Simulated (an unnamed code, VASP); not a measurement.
# Cross-check of Al (Al wire along [111], 7 atoms a period) between VASP and the unnamed code, part 2 of 2

Wanted: the spread between two codes on one cell, functional and k mesh. Of the first pair: The structure shown is the start of the unnamed-code relaxation below; VASP solves that cell, so the two are compared at the walk's first step.

VASP 6.6.1 and the unnamed code.

So far: The structure; the unnamed code: relaxation, PBE; VASP: single point, PBE, start cell, pair 1.

### 3. VASP: single point, PBE, start cell, pair 1 (continued)

Level of this step: PBE; plane waves and PAW (Al) (VASP).

Numbers of over 12 decimals in the logs are rounded to 6 here.

OUTCAR, selected parts (step 3):

```text
ion  position               nearest neighbor table
   1  0.500  0.500  0.000-   4 2.86   7 2.86   6 2.86   3 2.86   2 2.86   5 2.86
   2  0.352  0.418  0.333-   3 2.86   4 2.86   5 2.86   1 2.86   6 2.86
   3  0.500  0.663  0.333-   4 2.86   7 2.86   2 2.86   1 2.86   5 2.86
   4  0.648  0.418  0.333-   3 2.86   1 2.86   2 2.86   6 2.86   7 2.86
   5  0.352  0.582  0.667-   7 2.86   2 2.86   3 2.86   1 2.86   6 2.86
   6  0.500  0.337  0.667-   4 2.86   1 2.86   7 2.86   2 2.86   5 2.86
   7  0.648  0.582  0.667-   3 2.86   5 2.86   1 2.86   4 2.86   6 2.86

  LATTYP: Found a simple orthorhombic cell.
 ALAT       =     6.9974850000
 B/A-ratio  =     1.3800672670
 C/A-ratio  =     1.4432328186

 Subroutine GETGRP returns: Found  4 space group operations
 (whereof  1 operations were pure point group operations)

The static configuration has the point symmetry C_1 .
 The point group associated with its full space group is C_2h.

 Found      7 irreducible k-points:

   k-points           NKPTS =      7   k-points in BZ     NKDIM =      7   number of bands    NBANDS=     17

   dimension x,y,z NGX =    64 NGY =   70 NGZ =   48
   dimension x,y,z NGXF=   128 NGYF=  140 NGZF=   96

   ENCUT  =  400.0 eV  29.40 Ry    5.42 a.u.  15.75 16.47 11.41*2*pi/ulx,y,z

   NELECT =      21.0000    total number of electrons

 k-points in reciprocal lattice and weights: Automatic mesh
   0.00000000  0.00000000  0.00000000       0.083
   0.00000000  0.00000000  0.08333333       0.167
   0.00000000  0.00000000  0.16666667       0.167
   0.00000000  0.00000000  0.25000000       0.167
   0.00000000  0.00000000  0.33333333       0.167
   0.00000000  0.00000000  0.41666667       0.167
   0.00000000  0.00000000  0.50000000       0.083

 average (electrostatic) potential at core
       1 -83.0099       2 -82.8456       3 -82.8488       4 -82.8456       5 -82.8456
       6 -82.8488       7 -82.8456

 E-fermi :  -2.3741

 k-point     1 :       0.0000    0.0000    0.0000
  band No.  band energies     occupation
    ...
      8      -2.9801      1.99999
      9      -2.6237      1.98651
     10      -2.5907      1.97408
     11      -2.5809      1.96857
     12      -2.5786      1.96708
     13      -1.3562      0.00000
     14      -0.6425      0.00000
     15      -0.5976      0.00000
     16       0.5120      0.00000
     17       1.1073      0.00000

 k-point     2 :       0.0000    0.0000    0.0833
  band No.  band energies     occupation
    ...
      8      -2.9698      1.99999
      9      -2.7639      1.99918
     10      -2.7358      1.99856
     11      -2.3311      0.59486
     12      -2.3220      0.52161
     13      -1.3895      0.00000
     14      -0.6645      0.00000
     15      -0.6180      0.00000
     16       0.5190      0.00000
     17       0.5649      0.00000

 k-point     3 :       0.0000    0.0000    0.1667
  band No.  band energies     occupation
    ...
      6      -4.2881      2.00000
      7      -4.2777      2.00000
      8      -2.9406      1.99998
      9      -2.8287      1.99977
     10      -2.7941      1.99955
     11      -1.9854      0.00084
     12      -1.9790      0.00074
     13      -1.4884      0.00000
     14      -0.7118      0.00000
     15      -0.6618      0.00000
    ...

  Total       -1.7536218     -1.6094401    -12.5668435      0.0000000     -0.0215652      0.0000000
  in kB       -4.1170290     -3.7785296    -29.5035454      0.0000000     -0.0506292      0.0000000
  external PRESSURE =     -12.4663680 kB  Pullay stress =       0.0000000 kB

  energy-cutoff  :      400.00
  volume of cell :      682.44
      direct lattice vectors                 reciprocal lattice vectors
     9.657000000  0.000000000  0.000000000     0.103551828  0.000000000  0.000000000
     0.000000000 10.099000000  0.000000000     0.000000000  0.099019705  0.000000000
     0.000000000  0.000000000  6.997485000     0.000000000  0.000000000  0.142908488

 POSITION                                       TOTAL-FORCE (eV/Angst)
 -----------------------------------------------------------------------------------
      4.82836      5.04932      0.00000         0.000000      0.000000     -0.000000
      3.40000      4.22466      2.33249         0.199453      0.120480      0.825975
      4.82836      6.69865      2.33249         0.000000     -0.236181      0.839528
      6.25671      4.22466      2.33249        -0.199453      0.120480      0.825975
      3.40000      5.87398      4.66499         0.199453     -0.120480     -0.825975
      4.82836      3.40000      4.66499         0.000000      0.236181     -0.839528
      6.25671      5.87398      4.66499        -0.199453     -0.120480     -0.825975
 -----------------------------------------------------------------------------------
    total drift:                               -0.000044      0.000022     -0.000001

  FREE ENERGIE OF THE ION-ELECTRON SYSTEM (eV)
  ---------------------------------------------------
  free  energy   TOTEN  =       -18.6566137930 eV

  energy  without entropy=      -18.6315319828  energy(sigma->0) =      -18.64407289

 total charge
# of ion       s       p       d       tot
------------------------------------------
    1        0.470   0.282   0.000   0.751
    2        0.514   0.242   0.000   0.755
    3        0.512   0.242   0.000   0.755
    4        0.514   0.242   0.000   0.755
    5        0.514   0.242   0.000   0.755
    6        0.512   0.242   0.000   0.755
    7        0.514   0.242   0.000   0.755
--------------------------------------------------
tot          3.548   1.733   0.000   5.281

[... 3 further parts left out ...]
```

### 4. Comparison

Known differences besides the potentials themselves: the cutoff is 420 eV in the unnamed code and 400 eV in VASP. Total energies have different zeros and are not compared.

Forces (eV/Å; atoms numbered as in POSCAR):

```tsv
atom	unnamed code x, y, z	VASP x, y, z
Al1	0.000, 0.000, 0.000	0.000, 0.000, 0.000
Al2	0.199, 0.120, 0.828	0.199, 0.120, 0.826
Al3	0.000, -0.236, 0.841	0.000, -0.236, 0.840
Al4	-0.199, 0.120, 0.828	-0.199, 0.120, 0.826
Al5	0.199, -0.120, -0.828	0.199, -0.120, -0.826
Al6	0.000, 0.236, -0.841	0.000, 0.236, -0.840
Al7	-0.199, -0.120, -0.828	-0.199, -0.120, -0.826
```

The forces differ by 1.1 meV/Å r.m.s., which is 0.2 % of the r.m.s. force of 0.461 eV/Å (both taken over all components).

### 5. The unnamed code: relaxation, PBE

This run makes the geometry at which the two programs are then compared. The cell compared in this pair holds 600.28 Å³, against 682.44 Å³ for the pair before.

The structure compared here is the end of the unnamed-code relaxation.

This is the run of step 2 again, met here at its other cell.

### 6. VASP: single point, PBE, cell relaxed in part, pair 2

The same cell, functional, mesh and smearing now go to VASP, with its own data sets.

INCAR

```
SYSTEM = Al
PREC = Accurate
ENCUT = 500
EDIFF = 1E-06
NELM = 120
ISMEAR = -1
SIGMA = 0.05
LREAL = .FALSE.
ALGO = Normal
GGA = PE
NBANDS = 17
LORBIT = 11
LWAVE = .FALSE.
LCHARG = .FALSE.
ISIF = 2
LASPH = .TRUE.
GGA_COMPAT = .FALSE.
KPAR = 2
```

POSCAR

```
Al
1.0
    9.6570000000      0.0000000000      0.0000000000
    0.0000000000     10.0990000000      0.0000000000
    0.0000000000      0.0000000000      6.1550762585
Al
7
Direct
    0.4999850570      0.4999824830      0.0000000000
    0.3524827094      0.4188372511      0.3377372720
    0.4999850570      0.6629704355      0.3387596290
    0.6474874046      0.4188372511      0.3377372720
    0.3524827094      0.5811277149      0.6622627280
    0.4999850570      0.3369945305      0.6612403710
    0.6474874046      0.5811277149      0.6622627280
```

KPOINTS

```
Automatic mesh
0
Gamma
1 1 12
0 0 0
```

Potentials, in the order of the species: Al (PBE family, release 64).

The run is started by

```
> mpirun -np 2 vasp_std
```

Output:

```text
[... set-up lines as in an earlier step ...]
 entering main loop
       N       E                     dE             d eps       ncg     rms          rms(c)
DAV:   1     0.663650890797E+02    0.66365E+02   -0.52915E+03   238   0.751E+02
DAV:   2    -0.170075454753E+02   -0.83373E+02   -0.81142E+02   326   0.114E+02
DAV:   3    -0.222472990648E+02   -0.52398E+01   -0.52083E+01   313   0.311E+01
DAV:   4    -0.224119742119E+02   -0.16468E+00   -0.16464E+00   388   0.723E+00
[...]
DAV:  15    -0.198253777226E+02   -0.14239E-03   -0.78688E-05   244   0.456E-02    0.829E-03
DAV:  16    -0.198253792024E+02   -0.14798E-05   -0.29751E-05   290   0.254E-02    0.236E-03
DAV:  17    -0.198253794913E+02   -0.28884E-06   -0.70893E-06   334   0.114E-02
   1 F= -.19825379E+02 E0= -.19823519E+02  d E =-.372150E-02
```

OUTCAR, selected parts (step 6):

```text
  Total       -0.3963482     -0.2778055      0.0090673      0.0000000     -0.0762925      0.0000000
  in kB       -1.0578728     -0.7414765      0.0242010      0.0000000     -0.2036285      0.0000000
  external PRESSURE =      -0.5917161 kB  Pullay stress =       0.0000000 kB

 POSITION                                       TOTAL-FORCE (eV/Angst)
 -----------------------------------------------------------------------------------
      4.82836      5.04932      0.00000         0.000000      0.000000      0.000000
      3.40393      4.22984      2.07880        -0.027866     -0.013221      0.025544
      4.82836      6.69534      2.08509         0.000000      0.022639      0.020936
      6.25279      4.22984      2.07880         0.027866     -0.013221      0.025544
      3.40393      5.86881      4.07628        -0.027866      0.013221     -0.025544
      4.82836      3.40331      4.06998         0.000000     -0.022639     -0.020936
      6.25279      5.86881      4.07628         0.027866      0.013221     -0.025544
 -----------------------------------------------------------------------------------
    total drift:                                0.000000     -0.000000      0.000000

  FREE ENERGIE OF THE ION-ELECTRON SYSTEM (eV)
  ---------------------------------------------------
  free  energy   TOTEN  =       -19.8253794913 eV

  energy  without entropy=      -19.8216579925  energy(sigma->0) =      -19.82351874

[... 1 part as in an earlier step ...]

[... 2 further parts left out ...]
[key lines of the parts left out:]
E-fermi :  -1.6559
```

### 7. Differences

What differs besides the data sets and the points named for the pairs above, as far as they apply: the cutoff is 420 eV in the unnamed code and 500 eV in VASP; the unnamed code's pressure holds a Pulay correction, VASP's none. Total energies have different zeros and are not compared.

The two programs side by side:

```tsv
quantity	unnamed code	VASP	difference
pressure (GPa)	-0.06	-0.06	0.00
```

### 8. Results

- r.m.s. force difference (single point, PBE, start cell, pair 1): 0.23 % of the r.m.s. force
- difference in pressure (single point, PBE, cell relaxed in part, pair 2): 7.7e-4 GPa

**Reading.** The r.m.s. force difference is 0.23 % of the r.m.s. force (single point, PBE, start cell, pair 1), within the 3 % picked in this series as the mark of a large difference. Such differences can come from data sets, numerical settings and the points named under the comparisons, not from the functional's error against experiment.

[Lines on the potential files, build, host, timing and source positions are cut from VASP's logs without a mark.]

[Logs are printed without paths, hosts, clocks, repeated set-up lines and the standing remarks that a program may print on its own settings, such as how far it seeks lower states.]

[Hosts, paths, dates, database ids (printed as entryN), source tags and the programs' standing remarks are cut or masked in the printed files.]

[VASP runs that did not converge can be left out without a line of their own.]
